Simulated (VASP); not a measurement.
# CoSi with PBE + D3(BJ) + U: from relaxation to properties, part 7 of 12

What structure does CoSi take at this level, and what are its properties? The start is a computed cell from the Materials Project.

VASP 6.6.1; PBE with D3(BJ), DFT+U (Co d 3 eV), spin-polarised from a ferromagnetic start; plane waves and PAW (Co, Si).

Still holding for the runs below: A U on the itinerant d states of such a compound is hard to justify; it moves the bands at the Fermi level.

So far. Step 5 (Bands along the symmetry lines (PBE + D3(BJ) + U)): Of the bands kept, 2 cross the Fermi level on this path. Step 6 (Density of states (PBE + D3(BJ) + U)): The finer mesh and the other smearing move the Fermi level by -0.04 eV from the 6×6×6 run, a small shift, which tests the Fermi level alone. Of the states within 0.3 eV of the Fermi level, the largest shares in the PAW spheres are Co d 83 %. The rest lies in smaller channels or between the spheres.

## 7. Vibrations at Γ (PBE + D3(BJ) + U)

Zone-centre modes test whether the atoms sit at a minimum within this cell. IBRION = 6 takes the force constants from differences of forces between displaced cells, so the forces must be tight.

Input file INCAR:

```
SYSTEM = CoSi
PREC = Accurate
ENCUT = 400
EDIFF = 1E-08
NELM = 100
ISMEAR = 1
SIGMA = 0.2
LREAL = .FALSE.
ALGO = Normal
GGA = PE
IVDW = 12
NBANDS = 43
ISPIN = 2
MAGMOM = 2 2 2 2 0 0 0 0
LDAU = .TRUE.
LDAUTYPE = 2
LDAUL = 2 -1
LDAUU = 3 0
LDAUJ = 0 0
LDAUPRINT = 1
LASPH = .TRUE.
LMAXMIX = 4
LORBIT = 11
LWAVE = .FALSE.
LCHARG = .FALSE.
KPAR = 4
IBRION = 6
NFREE = 2
POTIM = 0.015
ISIF = 2
NSW = 1
```

Input file POSCAR:

```
CoSi
1.0
    4.3353836542      0.0000000000      0.0000000000
    0.0000000000      4.3353836542      0.0000000000
    0.0000000000      0.0000000000      4.3353836542
Co Si
4 4
Direct
    0.8542424464      0.6457575536      0.3542424464
    0.6457575536      0.3542424464      0.8542424464
    0.3542424464      0.8542424464      0.6457575536
    0.1457575536      0.1457575536      0.1457575536
    0.1565623114      0.3434376886      0.6565623114
    0.3434376886      0.6565623114      0.1565623114
    0.6565623114      0.1565623114      0.3434376886
    0.8434376886      0.8434376886      0.8434376886
```

Input file KPOINTS:

```
Automatic mesh
0
Gamma
7 7 7
0 0 0
```

The projector-augmented-wave data sets are Co and Si (PBE family, release 64).

Started as:

```bash
> mpirun -np 4 vasp_std
```

The log of the run:

```text
[... set-up lines as in an earlier step ...]
 entering main loop
       N       E                     dE             d eps       ncg     rms          rms(c)
DAV:   1     0.336417550837E+03    0.33642E+03   -0.17981E+04  4128   0.117E+03
DAV:   2    -0.180422204644E+02   -0.35446E+03   -0.32836E+03  4143   0.290E+02
DAV:   3    -0.458723714810E+02   -0.27830E+02   -0.26335E+02  4614   0.975E+01
DAV:   4    -0.466448593654E+02   -0.77249E+00   -0.76783E+00  4896   0.158E+01
DAV:   5    -0.466695324286E+02   -0.24673E-01   -0.24663E-01  5210   0.255E+00    0.311E+01
DAV:   6    -0.509832358125E+02   -0.43137E+01   -0.44104E+01  4898   0.100E+02    0.229E+01
DAV:   7    -0.438091714446E+02    0.71741E+01   -0.24053E+01  4726   0.754E+01    0.818E+00
DAV:   8    -0.438834139073E+02   -0.74242E-01   -0.16033E+00  5234   0.689E+00    0.363E+00
DAV:   9    -0.439537158007E+02   -0.70302E-01   -0.14546E-01  6038   0.408E+00    0.175E+00
DAV:  10    -0.439831187069E+02   -0.29403E-01   -0.55084E-02  5716   0.202E+00    0.768E-01
DAV:  11    -0.439886275728E+02   -0.55089E-02   -0.18967E-02  5811   0.116E+00    0.281E-01
DAV:  12    -0.439898206773E+02   -0.11931E-02   -0.58943E-03  4654   0.633E-01    0.150E-01
DAV:  13    -0.439900107635E+02   -0.19009E-03   -0.38749E-04  5095   0.169E-01    0.521E-02
DAV:  14    -0.439900500836E+02   -0.39320E-04   -0.83950E-05  5065   0.789E-02    0.200E-02
DAV:  15    -0.439900579685E+02   -0.78849E-05   -0.11302E-05  5671   0.303E-02    0.873E-03
DAV:  16    -0.439900590860E+02   -0.11174E-05   -0.44263E-06  4929   0.142E-02    0.381E-03
DAV:  17    -0.439900591379E+02   -0.51891E-07   -0.66052E-07  4668   0.588E-03    0.213E-03
DAV:  18    -0.439900592283E+02   -0.90403E-07   -0.16752E-07  4758   0.417E-03    0.886E-04
DAV:  19    -0.439900592596E+02   -0.31318E-07   -0.31474E-08  3447   0.262E-03    0.329E-04
DAV:  20    -0.439900592653E+02   -0.57203E-08   -0.32101E-08  3357   0.139E-03
   1 F= -.48200593E+02 E0= -.48205490E+02  d E =0.146916E-01  mag=    -0.0000
 Found     2 degrees of freedom:
 Finite differences POTIM= 0.01500 DOF=   2
 bond charge predicted
       N       E                     dE             d eps       ncg     rms          rms(c)
DAV:   1    -0.439878064382E+02    0.22528E-02   -0.91701E-01 30457   0.383E+00    0.132E-01
DAV:   2    -0.439888781461E+02   -0.10717E-02   -0.11906E-02 44079   0.104E+00    0.236E-01
DAV:   3    -0.439885419055E+02    0.33624E-03   -0.26600E-03 34721   0.930E-01    0.110E-01
DAV:   4    -0.439884001692E+02    0.14174E-03   -0.29365E-04 45328   0.267E-01    0.356E-02
DAV:   5    -0.439884128757E+02   -0.12706E-04   -0.15919E-04 45580   0.189E-01    0.588E-02
DAV:   6    -0.439883846542E+02    0.28221E-04   -0.10544E-04 36892   0.188E-01    0.126E-02
DAV:   7    -0.439883837268E+02    0.92744E-06   -0.93330E-06 36380   0.383E-02    0.625E-03
DAV:   8    -0.439883839268E+02   -0.20003E-06   -0.14945E-06 43392   0.125E-02    0.260E-03
DAV:   9    -0.439883840916E+02   -0.16475E-06   -0.82241E-07 38248   0.156E-02    0.444E-03
DAV:  10    -0.439883839439E+02    0.14768E-06   -0.47410E-07 35740   0.128E-02    0.989E-04
DAV:  11    -0.439883839412E+02    0.26816E-08   -0.50415E-08 28886   0.228E-03
   2 F= -.48198949E+02 E0= -.48203844E+02  d E =0.146849E-01  mag=    -0.0000
[...]
3 F= -.48199069E+02 E0= -.48203968E+02  d E =0.146961E-01  mag=    -0.0000
[...]
4 F= -.48199137E+02 E0= -.48204024E+02  d E =0.146616E-01  mag=    -0.0000
 Finite differences progress:
  Degree of freedom:   2/  2
  Displacement:        1/  2
  Total:               3/  4
 bond charge predicted
       N       E                     dE             d eps       ncg     rms          rms(c)
DAV:   1    -0.439882559471E+02    0.36618E-03   -0.10821E-01 29584   0.147E+00    0.213E-01
DAV:   2    -0.439912364704E+02   -0.29805E-02   -0.19880E-02 45136   0.210E+00    0.567E-01
DAV:   3    -0.439885956748E+02    0.26408E-02   -0.87046E-03 36532   0.174E+00    0.108E-01
DAV:   4    -0.439885626030E+02    0.33072E-04   -0.62955E-04 35988   0.195E-01    0.525E-02
DAV:   5    -0.439885679368E+02   -0.53338E-05   -0.16663E-04 38460   0.205E-01    0.507E-02
DAV:   6    -0.439885639204E+02    0.40164E-05   -0.15210E-04 35678   0.225E-01    0.414E-02
DAV:   7    -0.439885507783E+02    0.13142E-04   -0.35021E-05 35944   0.111E-01    0.123E-02
DAV:   8    -0.439885516268E+02   -0.84844E-06   -0.41808E-06 42282   0.190E-02    0.391E-03
DAV:   9    -0.439885518406E+02   -0.21383E-06   -0.21321E-06 35802   0.256E-02    0.611E-03
DAV:  10    -0.439885515457E+02    0.29491E-06   -0.91313E-07 36598   0.176E-02    0.128E-03
DAV:  11    -0.439885515367E+02    0.89894E-08   -0.10240E-07 37850   0.332E-03    0.429E-04
DAV:  12    -0.439885515402E+02   -0.34952E-08   -0.22723E-08 21088   0.155E-03
   5 F= -.48199104E+02 E0= -.48204011E+02  d E =0.147211E-01  mag=    -0.0000
 Finite differences progress:
  Degree of freedom:   2/  2
  Displacement:        2/  2
  Total:               4/  4
```

Run time: 14 min. Hardware: 4 MPI ranks of AMD EPYC 7R43, shared host; peak memory 3.7 GiB.

OUTCAR, selected parts (step 7):

```text
   NELECT =      52.0000    total number of electrons

 Edisp (eV)   -4.21051

atom =   1  type =  1  l = 2

 onsite density matrix

spin component  1

  0.7680  0.0147 -0.0108 -0.0148  0.0047
  0.0147  0.7678  0.0013 -0.0149 -0.0119
 -0.0108  0.0013  0.7991 -0.0097 -0.0000
 -0.0148 -0.0149 -0.0097  0.7677 -0.0070
  0.0047 -0.0119 -0.0000 -0.0070  0.7992

spin component  2

 occupancies and eigenvectors

  o =  0.7486  v =  0.1715  0.5775  0.1653  0.7485  0.2225  0.0000  0.0000  0.0000  0.0000  0.0000      0.0000  0.0000  0.0000  0.0000  0.0000  0.0000  0.0000  0.0000  0.0000  0.0000
  o =  0.7486  v =  0.0000  0.0000  0.0000  0.0000  0.0000  0.1715  0.5775  0.1653  0.7485  0.2225      0.0000  0.0000  0.0000  0.0000  0.0000  0.0000  0.0000  0.0000  0.0000  0.0000
  o =  0.7489  v =  0.0000  0.0000  0.0000  0.0000  0.0000  0.7644 -0.5321  0.2238  0.2350 -0.1652      0.0000  0.0000  0.0000  0.0000  0.0000  0.0000  0.0000  0.0000  0.0000  0.0000
  o =  0.7489  v =  0.7644 -0.5321  0.2238  0.2350 -0.1652  0.0000  0.0000  0.0000  0.0000  0.0000      0.0000  0.0000  0.0000  0.0000  0.0000  0.0000  0.0000  0.0000  0.0000  0.0000
  o =  0.7974  v =  0.0000  0.0000  0.0000  0.0000  0.0000  0.5815  0.5720 -0.0064 -0.5782  0.0169      0.0000  0.0000  0.0000  0.0000  0.0000  0.0000  0.0000  0.0000  0.0000  0.0000
  o =  0.7974  v =  0.5815  0.5720 -0.0064 -0.5782  0.0169  0.0000  0.0000  0.0000  0.0000  0.0000      0.0000  0.0000  0.0000  0.0000  0.0000  0.0000  0.0000  0.0000  0.0000  0.0000
  o =  0.8034  v =  0.0000  0.0000  0.0000  0.0000  0.0000 -0.1972  0.0110  0.9579 -0.1960  0.0714      0.0000  0.0000  0.0000  0.0000  0.0000  0.0000  0.0000  0.0000  0.0000  0.0000
  o =  0.8034  v = -0.1972  0.0110  0.9579 -0.1960  0.0714  0.0000  0.0000  0.0000  0.0000  0.0000      0.0000  0.0000  0.0000  0.0000  0.0000  0.0000  0.0000  0.0000  0.0000  0.0000
  o =  0.8034  v =  0.0000  0.0000  0.0000  0.0000  0.0000  0.0963 -0.2368 -0.0710 -0.1085  0.9580      0.0000  0.0000  0.0000  0.0000  0.0000  0.0000  0.0000  0.0000  0.0000  0.0000
  o =  0.8034  v =  0.0963 -0.2368 -0.0711 -0.1085  0.9580  0.0000  0.0000  0.0000  0.0000  0.0000      0.0000  0.0000  0.0000  0.0000  0.0000  0.0000  0.0000  0.0000  0.0000  0.0000

atom =   2  type =  1  l = 2

 onsite density matrix

spin component  1

  0.7672 -0.0149 -0.0108  0.0145  0.0046
 -0.0149  0.7674 -0.0013 -0.0142  0.0117
 -0.0108 -0.0013  0.7988  0.0099  0.0003
  0.0145 -0.0142  0.0099  0.7677  0.0074
  0.0046  0.0117  0.0003  0.0074  0.7992

spin component  2

 occupancies and eigenvectors

  o =  0.7482  v =  0.7667  0.5268  0.2255 -0.2431 -0.1570  0.0000  0.0000  0.0000  0.0000  0.0000      0.0000  0.0000  0.0000  0.0000  0.0000  0.0000  0.0000  0.0000  0.0000  0.0000
  o =  0.7482  v =  0.0000  0.0000  0.0000  0.0000  0.0000  0.7667  0.5268  0.2255 -0.2431 -0.1570      0.0000  0.0000  0.0000  0.0000  0.0000  0.0000  0.0000  0.0000  0.0000  0.0000
  o =  0.7490  v =  0.1608 -0.5808  0.1666 -0.7457  0.2301  0.0000  0.0000  0.0000  0.0000  0.0000      0.0000  0.0000  0.0000  0.0000  0.0000  0.0000  0.0000  0.0000  0.0000  0.0000
  o =  0.7490  v =  0.0000  0.0000  0.0000  0.0000  0.0000  0.1608 -0.5808  0.1666 -0.7457  0.2301      0.0000  0.0000  0.0000  0.0000  0.0000  0.0000  0.0000  0.0000  0.0000  0.0000
  o =  0.7965  v =  0.0000  0.0000  0.0000  0.0000  0.0000 -0.5815  0.5828  0.0224 -0.5666  0.0249      0.0000  0.0000  0.0000  0.0000  0.0000  0.0000  0.0000  0.0000  0.0000  0.0000
  o =  0.7965  v = -0.5815  0.5828  0.0224 -0.5666  0.0249  0.0000  0.0000  0.0000  0.0000  0.0000      0.0000  0.0000  0.0000  0.0000  0.0000  0.0000  0.0000  0.0000  0.0000  0.0000
  o =  0.8028  v =  0.0000  0.0000  0.0000  0.0000  0.0000  0.2167  0.1540 -0.7731 -0.0694  0.5717      0.0000  0.0000  0.0000  0.0000  0.0000  0.0000  0.0000  0.0000  0.0000  0.0000
[...]
3.703469  2.799607  1.535777     0.076554    0.152646    0.103348
      2.799607  1.535777  3.703469     0.008664    0.159067   -0.120092
      1.535777  3.703469  2.799607    -0.014709   -0.098110    0.127062
      0.631915  0.631915  0.631915     0.053181   -0.091689   -0.143806
      0.678758  1.488934  2.846450    -0.197960    0.250116    0.463353
      1.488934  2.846450  0.678758    -0.325051    0.131048   -0.439110
      2.846450  0.678758  1.488934     0.108417   -0.219304    0.023566
      3.656626  3.656626  3.656626     0.235509   -0.338372    0.000677

   8 f  =   10.207218 THz    64.133841 2PiTHz  340.476138 cm-1    42.213642 meV
             X         Y         Z           dx          dy          dz
      3.703469  2.799607  1.535777    -0.224206   -0.139792    0.084415
      2.799607  1.535777  3.703469     0.224206    0.139792    0.084415
      1.535777  3.703469  2.799607    -0.224206    0.139792   -0.084415
      0.631915  0.631915  0.631915     0.224206   -0.139792   -0.084415
      0.678758  1.488934  2.846450    -0.308349   -0.277555    0.030793
      1.488934  2.846450  0.678758     0.308349    0.277555    0.030793
      2.846450  0.678758  1.488934    -0.308349    0.277555   -0.030793
      3.656626  3.656626  3.656626     0.308349   -0.277555   -0.030793

   9 f  =   10.207218 THz    64.133841 2PiTHz  340.476138 cm-1    42.213642 meV
             X         Y         Z           dx          dy          dz
      3.703469  2.799607  1.535777     0.031972   -0.178182   -0.210154
      2.799607  1.535777  3.703469    -0.031972    0.178182   -0.210154
      1.535777  3.703469  2.799607     0.031972    0.178182    0.210154
      0.631915  0.631915  0.631915    -0.031972   -0.178182    0.210154
      0.678758  1.488934  2.846450     0.142468   -0.195804   -0.338272
      1.488934  2.846450  0.678758    -0.142468    0.195804   -0.338272
      2.846450  0.678758  1.488934     0.142468    0.195804    0.338272
      3.656626  3.656626  3.656626    -0.142468   -0.195804    0.338272

  10 f  =   10.058169 THz    63.197339 2PiTHz  335.504399 cm-1    41.597225 meV
             X         Y         Z           dx          dy          dz
      3.703469  2.799607  1.535777     0.179693   -0.204443   -0.029470
      2.799607  1.535777  3.703469     0.155538   -0.227458    0.076711
      1.535777  3.703469  2.799607     0.257139    0.018908    0.183343
      0.631915  0.631915  0.631915     0.281293   -0.004107   -0.136102
      0.678758  1.488934  2.846450    -0.250103    0.003421    0.138588
      1.488934  2.846450  0.678758    -0.279502    0.026759   -0.207004
      2.846450  0.678758  1.488934    -0.382531    0.275271   -0.077218
      3.656626  3.656626  3.656626    -0.353132    0.298609    0.008802

  11 f  =   10.058169 THz    63.197339 2PiTHz  335.504399 cm-1    41.597225 meV
             X         Y         Z           dx          dy          dz
      3.703469  2.799607  1.535777    -0.000971    0.048034    0.294457
      2.799607  1.535777  3.703469    -0.221231   -0.161834    0.136328
      1.535777  3.703469  2.799607    -0.132535   -0.020228    0.229416
      0.631915  0.631915  0.631915     0.087725   -0.230096    0.201369
    [... 144 further lines ...]
      1.488934  2.846450  0.678758    -0.276886   -0.055485   -0.031127
      2.846450  0.678758  1.488934    -0.276888   -0.055462   -0.031132
      3.656626  3.656626  3.656626    -0.276886   -0.055463   -0.031136

 ELASTIC MODULI CONTR FROM IONIC RELAXATION (kBar)
 Direction    XX          YY          ZZ          XY          YZ          ZX
 --------------------------------------------------------------------------------
 XX         -75.8691    -32.6522    -32.6522     -0.0000     -0.0000      0.0000
 YY         -32.6522    -75.8691    -32.6522      0.0000     -0.0000      0.0000
 ZZ         -32.6522    -32.6522    -75.8691     -0.0000     -0.0000      0.0000
 XY          -0.0000      0.0000     -0.0000    -96.0632      0.0000     -0.0000
 YZ          -0.0000     -0.0000     -0.0000      0.0000    -96.0632     -0.0000
 ZX           0.0000      0.0000      0.0000     -0.0000     -0.0000    -96.0632
 --------------------------------------------------------------------------------

 magnetization (x)
# of ion       s       p       d       tot
------------------------------------------
    1       -0.000   0.000  -0.000  -0.000
    2       -0.000   0.000  -0.000  -0.000
    3       -0.000   0.000  -0.000  -0.000
    4       -0.000   0.000  -0.000  -0.000
    5        0.000   0.000   0.000   0.000
    6        0.000   0.000   0.000   0.000
    7        0.000   0.000   0.000   0.000
    8        0.000   0.000   0.000   0.000
--------------------------------------------------
tot          0.000   0.000  -0.000  -0.000

[... 8 parts as in an earlier step ...]

[... 9 further parts left out ...]
[key lines of the parts left out:]
E-fermi :  12.8388
```

The magnetic state follows from one typed start and may not be the lowest. The last energy, forces, stress and levels in OUTCAR belong to the last displaced cell, not to the cell of POSCAR.

This step gave:

```
bands                     : 43
irreducible k-points      : 24
pressure of the cell      : -0.04426 GPa
largest force of the cell : 0.006296 eV/Å
```

Modes at Γ, with each element's share of the kinetic energy:

```
mode  frequency (cm⁻¹)  symmetry  Co %  Si %
   1              -0.1  acoustic    68    32
   2              -0.1  acoustic    68    32
   3              -0.1  acoustic    68    32
   4             213.1         A   100     0
   5             226.7         E    69    31
   6             226.7         E    69    31
   7             241.0         T    78    22
   8             241.0         T    78    22
   9             241.0         T    78    22
  10             261.8         T    91     9
  11             261.8         T    91     9
  12             261.8         T    91     9
  13             335.5         T    35    65
  14             335.5         T    35    65
  15             335.5         T    35    65
  16             340.5         E    31    69
  17             340.5         E    31    69
  18             383.3         T    14    86
  19             383.3         T    14    86
  20             383.3         T    14    86
  21             383.9         A     0   100
  22             453.8         T    15    85
  23             453.8         T    15    85
  24             453.8         T    15    85
```

Displacements in mode 4 (213.1 cm⁻¹), the largest set to 1:
```
Co1 -1.00  1.00 -1.00
Co2  1.00 -1.00 -1.00
Co3 -1.00 -1.00  1.00
Co4  1.00  1.00  1.00
Si5 -0.07  0.07 -0.07
Si6  0.07 -0.07 -0.07
Si7 -0.07 -0.07  0.07
Si8  0.07  0.07  0.07
```

Displacements in mode 11 (261.8 cm⁻¹), the largest set to 1:
```
Co1  0.06  0.46 -0.92
Co2  0.08  0.42  0.92
Co3 -0.10 -0.42  1.00
Co4 -0.12 -0.47 -1.00
Si5  0.08  0.06 -0.48
Si6  0.08  0.04  0.48
Si7 -0.01 -0.03  0.49
Si8 -0.01 -0.06 -0.49
```

The three acoustic modes lie within 0.1 cm⁻¹ of zero, and all others are real. By the characters of their eigenvectors the optical modes sort into (cm⁻¹) Raman active: A 213, E 227, T 241, T 262, T 336, E 340, T 383, A 384, T 454; infrared active: T 241, T 262, T 336, T 383, T 454.

(Part 7 of 12 ends here.)

[Lines on the potential files, build, host, timing and source positions are cut from VASP's logs without a mark.]

[Logs are printed without paths, hosts, clocks, repeated set-up lines and the standing remarks that a program may print on its own settings, such as how far it seeks lower states.]

[Hosts, paths, dates, database ids (printed as entryN), source tags and the programs' standing remarks are cut or masked in the printed files.]

[A measured line is paired with the nearest computed mode of its activity, which favours agreement.]

[In band tables of VASP the shares of atoms and orbitals are scaled to a sum of 1 inside the atoms' spheres.]
